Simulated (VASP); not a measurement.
Computed with PBE GGA, VASP's PBE PAW potentials (set 64) (plane waves; VASP).

The input files of a VASP run:

File POSCAR:
```
ZnCu2SnS4
5.411210
 -0.4999149913   0.4999149913   1.0000000000
  0.4999149913  -0.4999149913   1.0000000000
  0.4999149913   0.4999149913  -1.0000000000
Zn Cu Sn S
1 2 1 4
Cart
  0.0000000000   0.4999149913   0.5000000000
  0.0000000000   0.0000000000   0.0000000000
  0.4999149913   0.0000000000   0.5000000000
  0.0000000000   0.0000000000   1.0000000000
  0.2422088133   0.2352899898   0.2579800000
  0.2352899898   0.7576211693  -0.2579800000
  0.2577061780   0.2646250015   1.2579800000
  0.2646250015  -0.2577061780   0.7420200000
```

**INCAR**
```
! general
SYSTEM   =  ZnCu2SnS4
PREC     =  Accurate
ENCUT    =  300
LREAL    =  .False.   ! projection in real space or not
LASPH    =  .True.   ! aspherical one-centre terms
NBANDS   =  52

! electronic loop
EDIFF    =  1E-6
NELM     =  100
ALGO     =  Normal
LMAXMIX  =  4

! smearing
ISMEAR   =  -1   ! Fermi-Dirac
SIGMA    =  0.05   ! width (eV)

! functional
GGA      =  PE   ! PBE

! ions
ISIF     =  2   ! forces and stress, cell fixed

! output
LWAVE    =  .False.
LCHARG   =  .False.
```

**KPOINTS**
```
Automatic mesh
0
Gamma
5 5 5
0 0 0
```

POTCAR, in this order: Zn Cu Sn_d S (PBE.64 set). Program: vasp_std.

At this cut-off the stress carries a Pulay error, which pulls relaxed volumes low. Unless said otherwise, spin-orbit coupling is left out, though it shifts the bands of the heavy elements here.

**Question.** Estimate the energy per atom (σ→0), pressure, largest force, band gap (on the k-mesh).

**Answer.** 
```yaml
energy per atom (σ→0): -4.067 eV/atom
band gap (on the k-mesh): 0.21 eV
pressure: 1.88 GPa
largest_force: 0.132 eV/Å
```

File OSZICAR:
```
...
DAV:  11    -0.325358793436E+02   -0.15376E-02   -0.14387E-02  3400   0.119E+00    0.225E-01
DAV:  12    -0.325361300319E+02   -0.25069E-03   -0.14339E-03  3396   0.847E-01    0.761E-02
DAV:  13    -0.325362752944E+02   -0.14526E-03   -0.49025E-04  3136   0.320E-01    0.660E-02
DAV:  14    -0.325362540988E+02    0.21196E-04   -0.29076E-04  3284   0.302E-01    0.348E-02
DAV:  15    -0.325362588705E+02   -0.47717E-05   -0.59675E-05  3304   0.979E-02    0.975E-03
DAV:  16    -0.325362603827E+02   -0.15122E-05   -0.60859E-06  2808   0.230E-02    0.442E-03
DAV:  17    -0.325362607237E+02   -0.34100E-06   -0.99830E-07  1600   0.930E-03
   1 F= -.32536261E+02 E0= -.32535764E+02  d E =-.992827E-03
```

The structure comes from a computed database's ZnCu2SnS4 entry. The cell was not relaxed at this level. The run is one of a series of settings (NBANDS = 52 against the base run), some of them coarse on purpose.
